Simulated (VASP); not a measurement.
# CuMo7 (Fm-3m) in VASP: a series of runs

One crystal, CuMo7, is run at these levels: PBE; tasks: relaxation of cell and atoms.

Everything below comes from runs of VASP 6.6.1. Logs are shortened: lines on timing, memory, paths and dates and some standing lists are left out, and cuts for length are marked.

### 1 The crystal as given

It takes space group Fm-3m (No. 225, cubic). The conventional cell has a = 8.753 Å, b = 8.753 Å, c = 8.753 Å, α = 90.00°, β = 90.00°, γ = 90.00°. Cu (site symmetry m-3m) is surrounded by 6 Mo at 2.26 Å. Mo (site symmetry 4mm) is surrounded by 1 Mo at 2.12 Å and 1 Cu at 2.26 Å. Mo (site symmetry m-3m) has 6 Mo at 2.12 Å as nearest neighbours.

The cell was built by a generator and needn't be a form met in nature.

### 2 Relaxation of cell and atoms, PBE

Contents of INCAR:

```
SYSTEM = CuMo7
PREC = Normal
ENCUT = 520
EDIFF = 1E-4
ISMEAR = 0
SIGMA = 0.15
LREAL = .False.
LASPH = .True.
NELM = 60
ALGO = Fast
ISIF = 3
LWAVE = .False.
LCHARG = .False.
GGA = PE
IBRION = 2
NSW = 24
EDIFFG = -0.08
```

Contents of KPOINTS:

```
Automatic mesh
0
Gamma
  4 4 4
  0 0 0
```

Contents of POSCAR:

```
CuMo7
1.0
    0.0000000000      4.3765764400      4.3765764400
    4.3765764400      0.0000000000      4.3765764400
    4.3765764400      4.3765764400      0.0000000000
Cu Mo
1 7
Direct
    0.5000000000      0.5000000000      0.5000000000
    0.7581470100      0.2418529900      0.2418529900
    0.2418529900      0.7581470100      0.7581470100
    0.2418529900      0.7581470100      0.2418529900
    0.7581470100      0.2418529900      0.7581470100
    0.2418529900      0.2418529900      0.7581470100
    0.7581470100      0.7581470100      0.2418529900
    0.0000000000      0.0000000000      0.0000000000
```

Potentials or basis: VASP PAW PBE potentials, release 64 (Cu, Mo_sv).

Launch:

```sh
$ cat potpaw_PBE.64/Cu/POTCAR potpaw_PBE.64/Mo_sv/POTCAR > POTCAR
$ mpirun -np 1 vasp_std > vasp.out
```

OUTCAR:

```text
SYSTEM = CuMo7
   PREC = Normal
   ENCUT = 520
   EDIFF = 1E-4
   ISMEAR = 0
   LREAL = .False.
   LASPH = .True.
   NELM = 60
   ISIF = 3
   GGA = PE
   IBRION = 2
   NSW = 24
   EDIFFG = -0.08

 ion  position               nearest neighbor table
   1  0.500  0.500  0.500-   2 2.26   3 2.26   4 2.26   5 2.26   6 2.26   7 2.26
   2  0.758  0.242  0.242-   8 2.12   1 2.26   5 2.99   6 2.99   7 2.99   4 2.99   7 3.20   5 3.20
                             4 3.20   6 3.20
   3  0.242  0.758  0.758-   8 2.12   1 2.26   5 2.99   6 2.99   7 2.99   4 2.99   7 3.20   5 3.20
                             4 3.20   6 3.20
   4  0.242  0.758  0.242-   8 2.12   1 2.26   3 2.99   6 2.99   7 2.99   2 2.99   7 3.20   2 3.20
                             3 3.20   6 3.20
   5  0.758  0.242  0.758-   8 2.12   1 2.26   3 2.99   6 2.99   7 2.99   2 2.99   7 3.20   2 3.20
                             3 3.20   6 3.20
   6  0.242  0.242  0.758-   8 2.12   1 2.26   3 2.99   4 2.99   5 2.99   2 2.99   3 3.20   4 3.20
                             5 3.20   2 3.20
   7  0.758  0.758  0.242-   8 2.12   1 2.26   3 2.99   4 2.99   5 2.99   2 2.99   5 3.20   2 3.20
                             3 3.20   4 3.20
   8  0.000  0.000  0.000-   2 2.12   3 2.12   4 2.12   5 2.12   6 2.12   7 2.12

  LATTYP: Found a face centered cubic cell.
 ALAT       =     8.7531528800

  Lattice vectors:

 A1 = (   0.0000000000,   4.3765764400,   4.3765764400)
 A2 = (   4.3765764400,   0.0000000000,   4.3765764400)
 A3 = (   4.3765764400,   4.3765764400,   0.0000000000)

Analysis of symmetry for initial positions (statically):
=====================================================================
 Subroutine PRICEL returns:
 Original cell was already a primitive cell.

 Routine SETGRP: Setting up the symmetry group for a
 face centered cubic supercell.

 Subroutine GETGRP returns: Found 48 space group operations
 (whereof 48 operations were pure point group operations)
 out of a pool of 48 trial point group operations.

The static configuration has the point symmetry O_h .

Analysis of symmetry for dynamics (positions and initial velocities):
=====================================================================
 Subroutine PRICEL returns:
 Original cell was already a primitive cell.

 Routine SETGRP: Setting up the symmetry group for a
 face centered cubic supercell.

 Subroutine GETGRP returns: Found 48 space group operations
 (whereof 48 operations were pure point group operations)
 out of a pool of 48 trial point group operations.

The dynamic configuration has the point symmetry O_h .

 Subroutine INISYM returns: Found 48 space group operations
 (whereof 48 operations are pure point group operations),
 and found     1 'primitive' translations

----------------------------------------------------------------------------------------

                                     Primitive cell

  volume of cell :     167.6616

  direct lattice vectors                    reciprocal lattice vectors
     0.000000000  4.376576440  4.376576440    -0.114244549  0.114244549  0.114244549
     4.376576440  0.000000000  4.376576440     0.114244549 -0.114244549  0.114244549
     4.376576440  4.376576440  0.000000000     0.114244549  0.114244549 -0.114244549

  length of vectors
     6.189413758  6.189413758  6.189413758     0.197877363  0.197877363  0.197877363

  position of ions in fractional coordinates (direct lattice)
     0.500000000  0.500000000  0.500000000
     0.758147010  0.241852990  0.241852990
     0.241852990  0.758147010  0.758147010
     0.241852990  0.758147010  0.241852990
     0.758147010  0.241852990  0.758147010
     0.241852990  0.241852990  0.758147010
     0.758147010  0.758147010  0.241852990
     0.000000000  0.000000000  0.000000000

  ion indices of the primitive-cell ions
   primitive index   ion index
                 1           1
                 2           2
                 3           3
                 4           4
                 5           5
                 6           6
[... 39 lines left out ...]
   k-points           NKPTS =      8   k-points in BZ     NKDIM =      8   number of bands    NBANDS=     65
   number of dos      NEDOS =    301   number of ions     NIONS =      8
   total plane-waves  NPLWV =  46656
   dimension x,y,z NGX =    36 NGY =   36 NGZ =   36
   dimension x,y,z NGXF=    72 NGYF=   72 NGZF=   72
   ions per type =               1   7
   NGX,Y,Z   is equivalent  to a cutoff of   9.67,  9.67,  9.67 a.u.
   NGXF,Y,Z  is equivalent  to a cutoff of  19.34, 19.34, 19.34 a.u.
 SYSTEM =  CuMo7
   PREC   = normal    normal or accurate (medium, high low for compatibility)
   ISTART =      0    job   : 0-new  1-cont  2-samecut
   ICHARG =      2    charge: 1-file 2-atom 10-const
   ISPIN  =      1    spin polarized calculation?
   LNONCOLLINEAR =      F non collinear calculations
   LSORBIT =      F    spin-orbit coupling
   LASPH  =      T    aspherical Exc in radial PAW
   ENCUT  =  520.0 eV  38.22 Ry    6.18 a.u.  11.51 11.51 11.51*2*pi/ulx,y,z
   NELM   =     60;   NELMIN=  2; NELMDL= -5     # of ELM steps
   EDIFF  = 0.1E-03   stopping-criterion for ELM
   LREAL  =      F    real-space projection
   EDIFFG = -.8E-01   stopping-criterion for IOM
   NSW    =     24    number of steps for IOM
   IBRION =      2    ionic relax: 0-MD 1-quasi-New 2-CG
   NFREE  =      1    steps in history (QN), initial steepest desc. (CG)
   ISIF   =      3    stress and relaxation
   ISYM   =      2    0-nonsym 1-usesym 2-fastsym
   POTIM  = 0.5000    time-step for ionic-motion
   TEBEG  =    0.0;   TEEND  =   0.0 temperature during run
   PSTRESS=    0.0 pullay stress
   NELECT =     109.0000    total number of electrons
   NUPDOWN=      -1.0000    fix difference up-down
   EMIN   =  10.00;   EMAX   =-10.00  energy-range for DOS
   EFERMI =   0.00;   METHOD = LEGACY
   ISMEAR =     0;   SIGMA  =   0.15  broadening in eV -4-tet -1-fermi 0-gaus
   EFERMI_NEDOS =   21; number of points for ismear=-14 and -15
   IALGO  =     68    algorithm
   IMIX   =      4    mixing-type and parameters
     AMIX     =   0.40;   BMIX     =  1.00
     AMIX_MAG =   1.60;   BMIX_MAG =  1.00
  volume/ion in A,a.u.               =      20.96       141.43
  Fermi-wavevector in a.u.,A,eV,Ry     =   1.418205  2.680020 27.365489  2.011307
  Thomas-Fermi vector in A             =   2.539355
   LORBIT       =      0    0 simple, 1 ext, 2 COOP (PROOUT), +10 PAW based schemes
   GGA     = PE    functional components
   LHFCALC =     F    Hartree Fock is set to
   AEXX    =    0.0000 exact exchange contribution
   IVDW    =     0    specifies the selected vdW correction
   LEPSILON=     F    determine dielectric tensor
   LRPA    =     F    only Hartree local field effects (RPA)
 conjugate gradient relaxation of ions
 non-spin polarized calculation
 RMM-DIIS sequential band-by-band and
 Gauss-broadening in eV      SIGMA  =   0.15
  energy-cutoff  :      520.00
  volume of cell :      167.66
 maximum number of plane-waves:      4573
   NGX = 23   NGY = 23   NGZ = 23

--------------------------------------- Ionic step        1  -------------------------------------------

 number of electron     108.9999969 magnetization

 Free energy of the ion-electron system (eV)
  ---------------------------------------------------
  ext. energy  EPLUGINS =         0.00000000
  ---------------------------------------------------
  free energy    TOTEN  =       -54.92297529 eV

  energy without entropy =      -54.77064579  energy(sigma->0) =      -54.84681054

------------------------ aborting loop because EDIFF is reached ----------------------------------------

  FORCE on cell =-STRESS in cart. coord.  units (eV):
  Direction    XX          YY          ZZ          XY          YZ          ZX
  --------------------------------------------------------------------------------------
  -------------------------------------------------------------------------------------
  Total       31.2449004     31.2449004     31.2449004      0.0000000      0.0000000      0.0000000
  in kB      298.5768814    298.5768814    298.5768814      0.0000000      0.0000000      0.0000000
  external PRESSURE =     298.5768814 kB  Pullay stress =       0.0000000 kB
[... 29 lines left out ...]
--------------------------------------- Ionic step        2  -------------------------------------------

 number of electron     109.0000132 magnetization

------------------------ aborting loop EDIFF was not reached (unconverged)  ----------------------------

  FORCE on cell =-STRESS in cart. coord.  units (eV):
  Direction    XX          YY          ZZ          XY          YZ          ZX
  --------------------------------------------------------------------------------------
  -------------------------------------------------------------------------------------
  Total      -28.9630440    -28.9630440    -28.9630440      0.0000000     -0.0000000      0.0000000
  in kB     -164.8976789   -164.8976789   -164.8976789      0.0000000     -0.0000000      0.0000000
  external PRESSURE =    -164.8976789 kB  Pullay stress =       0.0000000 kB
[... 29 lines left out ...]
--------------------------------------- Ionic step        3  -------------------------------------------

 number of electron     108.9999979 magnetization

------------------------ aborting loop EDIFF was not reached (unconverged)  ----------------------------

  FORCE on cell =-STRESS in cart. coord.  units (eV):
  Direction    XX          YY          ZZ          XY          YZ          ZX
  --------------------------------------------------------------------------------------
  -------------------------------------------------------------------------------------
  Total       11.9486587     11.9486587     11.9486587     -0.0000000      0.0000000      0.0000000
  in kB       93.0167143     93.0167143     93.0167143     -0.0000000      0.0000000      0.0000000
  external PRESSURE =      93.0167143 kB  Pullay stress =       0.0000000 kB
[... 1128 lines left out ...]
     64       5.4744      0.00000
     65       6.6438      0.00000

[... ionic steps 4 to 9 ...]

--------------------------------------- Ionic step       10  -------------------------------------------

 number of electron     108.9999904 magnetization

------------------------ aborting loop because EDIFF is reached ----------------------------------------
[... 79 lines left out ...]
--------------------------------------- Ionic step       12  -------------------------------------------

 number of electron     108.9999900 magnetization

 Free energy of the ion-electron system (eV)
  ---------------------------------------------------
  ext. energy  EPLUGINS =         0.00000000
  ---------------------------------------------------
  free energy    TOTEN  =       -58.77748457 eV

  energy without entropy =      -58.63009481  energy(sigma->0) =      -58.70378969

 E-fermi :   5.4553     XC(G=0): -10.2040

 val. band max:        5.4400360013   @ k =   0.0000   0.0000   0.0000
 cond. band min:       5.4613219063   @ k =   0.2500   0.2500   0.0000
 fundamental gap:      0.0212859050
 Fermi energy:         5.4552926309
[... 577 lines left out ...]
  FREE ENERGIE OF THE ION-ELECTRON SYSTEM (eV)
  ---------------------------------------------------
  free  energy   TOTEN  =       -58.7774845693 eV

  energy  without entropy=      -58.6300948058  energy(sigma->0) =      -58.70378969

 reached required accuracy - stopping structural energy minimisation
```

Run time: 14 min. Hardware: 1 thread of Intel Xeon 6975P-C (Granite Rapids), shared host; peak memory 0.26 GiB.

Results:

| Quantity | Value |
| --- | --- |
| Free energy | -58.7775 eV |
| Relaxed volume | 24.91 Å³/atom |
| Relaxed cell | a = 6.556 Å, b = 6.556 Å, c = 6.556 Å, α = 60.00°, β = 60.00°, γ = 60.00° |
| Space group after relaxing (to 0.05 Å) | Fm-3m (No. 225) |
| Energy gained by relaxing | 481.8 meV/atom |
| Ionic steps | 12 |
| Pressure after relaxing | 0.1 GPa |
| Largest force after relaxing | 0.005 eV/Å |
| Band gap on the k mesh | none (metal or under the smearing width) |

Forces in eV/Å, atoms in the order of the input:
```
Cu   0.000  0.000  0.000
Mo   0.005  0.000  0.000
Mo  -0.005  0.000  0.000
Mo   0.000  0.005  0.000
Mo   0.000 -0.005  0.000
Mo   0.000  0.000  0.005
Mo   0.000  0.000 -0.005
Mo   0.000  0.000  0.000
```

Step by step:
```tsv
step	energy change (eV)	largest force (eV/Å)	pressure (GPa)	volume (Å³)
1	0.0000	4.9007	29.86	167.66
2	2.7058	0.8058	-16.49	281.41
3	453.9665	2.6885	9.30	205.81
4	42.5474	3.4869	13.86	215.72
5	1.7430	1.0932	-12.55	247.11
6	-2.6126	0.8569	-9.74	225.13
7	-3.1461	0.7426	-8.13	219.31
8	-3.3292	0.6894	-6.35	217.27
9	-3.6340	0.0419	7.93	188.35
10	-3.8364	0.3581	0.63	198.00
11	-3.8373	0.3628	0.19	198.61
12	-3.8545	0.0052	0.12	199.25
```

Final structure:
```
Cu Mo
1.0
     0.00000    4.63581    4.63581
     4.63581    0.00000    4.63581
     4.63581    4.63581    0.00000
Cu Mo
1 7
Direct
  0.50000 0.50000 0.50000
  0.74600 0.25400 0.25400
  0.25400 0.74600 0.74600
  0.25400 0.74600 0.25400
  0.74600 0.25400 0.74600
  0.25400 0.25400 0.74600
  0.74600 0.74600 0.25400
  0.00000 0.00000 0.00000
```

Caveat: the volume moved by over 15 % at a fixed basis, so the end points are rough; the relaxation stopped at a loose force limit of 0.08 eV/Å, so its end isn't a converged minimum.

### 3 Relaxation of cell and atoms, PBE

This run uses another cell than the first one, of 20.69 Å³/atom, 0.987 times its volume.

INCAR is that of step 2.

KPOINTS is that of step 2.

Contents of POSCAR:

```
CuMo7
1.0
    3.1414185600      1.8136988500      4.8409517900
   -3.1414185600      1.8136988500      4.8409517900
    0.0000000000     -3.6273977000      4.8409517900
Cu Mo
1 7
Direct
    0.0000000000      0.0000000000      0.0000000000
    0.5000000000      0.5000000000      0.0000000000
    0.0000000000      0.5000000000      0.5000000000
    0.5000000000      0.0000000000      0.5000000000
    0.0000000000      0.0000000000      0.5000000000
    0.5000000000      0.0000000000      0.0000000000
    0.0000000000      0.5000000000      0.0000000000
    0.5000000000      0.5000000000      0.5000000000
```

Potentials or basis: VASP PAW PBE potentials, release 64 (Cu, Mo_sv).

Launch:

```sh
$ cat potpaw_PBE.64/Cu/POTCAR potpaw_PBE.64/Mo_sv/POTCAR > POTCAR
$ mpirun -np 1 vasp_std > vasp.out
```

OUTCAR:

```text
SYSTEM = CuMo7
   PREC = Normal
   ENCUT = 520
   EDIFF = 1E-4
   ISMEAR = 0
   LREAL = .False.
   LASPH = .True.
   NELM = 60
   ISIF = 3
   GGA = PE
   IBRION = 2
   NSW = 24
   EDIFFG = -0.08

 ion  position               nearest neighbor table
   1  0.000  0.000  0.000-   5 3.02   5 3.02   7 3.02   6 3.02   7 3.02   6 3.02   3 3.14   4 3.14
                             4 3.14   3 3.14   2 3.14   2 3.14
   2  0.500  0.500  0.000-   8 3.02   8 3.02   6 3.02   7 3.02   6 3.02   7 3.02   4 3.14   4 3.14
                             3 3.14   3 3.14   1 3.14   1 3.14
   3  0.000  0.500  0.500-   7 3.02   7 3.02   8 3.02   5 3.02   5 3.02   8 3.02   1 3.14   2 3.14
                             2 3.14   1 3.14   4 3.14   4 3.14
   4  0.500  0.000  0.500-   6 3.02   6 3.02   8 3.02   5 3.02   8 3.02   5 3.02   2 3.14   2 3.14
                             1 3.14   1 3.14   3 3.14   3 3.14
   5  0.000  0.000  0.500-   1 3.02   1 3.02   4 3.02   3 3.02   3 3.02   4 3.02   6 3.14   7 3.14
                             7 3.14   6 3.14   8 3.14   8 3.14
   6  0.500  0.000  0.000-   4 3.02   4 3.02   1 3.02   2 3.02   2 3.02   1 3.02   5 3.14   8 3.14
[... 1212 lines left out ...]
 number of electron     108.9999955 magnetization

------------------------ aborting loop because EDIFF is reached ----------------------------------------
[... 79 lines left out ...]
--------------------------------------- Ionic step       11  -------------------------------------------

 number of electron     108.9999961 magnetization

 Free energy of the ion-electron system (eV)
  ---------------------------------------------------
  ext. energy  EPLUGINS =         0.00000000
  ---------------------------------------------------
  free energy    TOTEN  =       -77.69568936 eV

  energy without entropy =      -77.61220632  energy(sigma->0) =      -77.65394784

 E-fermi :  11.2564     XC(G=0): -13.1365

 val. band max:       11.2510329991   @ k =  -0.2500   0.2500   0.0000
 cond. band min:      11.2603764166   @ k =   0.5000   0.5000   0.2500
 fundamental gap:      0.0093434175
 Fermi energy:        11.2563931716

 k-point     1 :       0.0000    0.0000    0.0000
  band No.  band energies     occupation
      1     -49.5375      2.00000
      2     -49.3499      2.00000
      3     -49.3499      2.00000
      4     -49.3075      2.00000
      5     -49.2523      2.00000
      6     -49.2523      2.00000
[... 908 lines left out ...]
  FREE ENERGIE OF THE ION-ELECTRON SYSTEM (eV)
  ---------------------------------------------------
  free  energy   TOTEN  =       -77.6956893623 eV

  energy  without entropy=      -77.6122063174  energy(sigma->0) =      -77.65394784

 reached required accuracy - stopping structural energy minimisation
```

Run time: 18 min. Hardware: 1 thread of Intel Xeon 6975P-C (Granite Rapids), shared host; peak memory 0.29 GiB.

Results:

| Item | Value |
| --- | --- |
| Free energy | -77.6957 eV |
| Relaxed volume | 15.63 Å³/atom |
| Relaxed cell | a = 5.534 Å, b = 5.534 Å, c = 5.534 Å, α = 61.94°, β = 61.94°, γ = 61.94° |
| Space group after relaxing (to 0.05 Å) | R-3m (No. 166) |
| Energy gained by relaxing | 738.6 meV/atom |
| Ionic steps | 11 |
| Pressure after relaxing | 0.3 GPa |
| Band gap on the k mesh | none (metal or under the smearing width) |

Step by step:
| step | energy change (eV) | largest force (eV/Å) | pressure (GPa) | volume (Å³) |
| --- | --- | --- | --- | --- |
| 1 | 0.0000 | 0.0000 | -35.45 | 165.49 |
| 2 | 475.2636 | 0.0000 | 329.98 | 78.27 |
| 3 | -1.9209 | 0.0000 | -20.12 | 146.02 |
| 4 | -4.9488 | 0.0000 | -19.05 | 137.83 |
| 5 | 8.7819 | 0.0000 | 67.83 | 105.26 |
| 6 | -3.4283 | 0.0000 | -6.41 | 128.52 |
| 7 | -5.6595 | 0.0000 | -0.65 | 124.89 |
| 8 | -5.8336 | 0.0000 | 0.77 | 124.15 |
| 9 | -5.9008 | 0.0000 | -2.48 | 125.34 |
| 10 | -5.9008 | 0.0000 | -2.25 | 125.31 |
| 11 | -5.9091 | 0.0000 | 0.25 | 125.06 |

Final structure:
```cif
data_structure
_symmetry_space_group_name_H-M 'P 1'
_symmetry_Int_Tables_number 1
_cell_length_a 5.5341
_cell_length_b 5.5341
_cell_length_c 5.5341
_cell_angle_alpha 61.945
_cell_angle_beta 61.945
_cell_angle_gamma 61.945
_cell_volume 125.06
loop_
_atom_site_label
_atom_site_type_symbol
_atom_site_fract_x
_atom_site_fract_y
_atom_site_fract_z
_atom_site_occupancy
Cu1 Cu 0.00000 0.00000 0.00000 1
Mo1 Mo 0.50000 0.50000 0.00000 1
Mo2 Mo 0.00000 0.50000 0.50000 1
Mo3 Mo 0.50000 0.00000 0.50000 1
Mo4 Mo 0.00000 0.00000 0.50000 1
Mo5 Mo 0.50000 0.00000 0.00000 1
Mo6 Mo 0.00000 0.50000 0.00000 1
Mo7 Mo 0.50000 0.50000 0.50000 1
```

Caveat: the volume moved by over 15 % at a fixed basis, so the end points are rough; the relaxation stopped at a loose force limit of 0.08 eV/Å, so its end isn't a converged minimum.

[end of part 1 of 2]
